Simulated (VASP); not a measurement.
Input:

```
AlB2
1.0
    1.48061    -2.56450     0.00000
    1.48061     2.56450     0.00000
    0.00000     0.00000     3.24283
Al B
1 2
Direct
  0.00000   0.00000   0.00000
  0.33333   0.66667   0.50000
  0.66667   0.33333   0.50000
```

Computed with PBE GGA, VASP's PBE PAW potentials (set 64) (plane waves; VASP). Run with 600 eV cut-off, 12×12×8 Γ-centred mesh, first-order Methfessel-Paxton smearing of 0.10 eV, potentials Al B.

**Question.** Give the stress tensor in GPa (positive for a compressed cell).

**Answer.** 
```
11.02   0.00   0.00
 0.00  11.02   0.00
 0.00   0.00   6.72
```
The pressure is its mean diagonal, 9.59 GPa.

The compound is AlB2 in the AlB2 type structure. This cell was strained or had an atom moved on purpose. The electron count is odd and the run is not spin-polarised, which forces a metal.
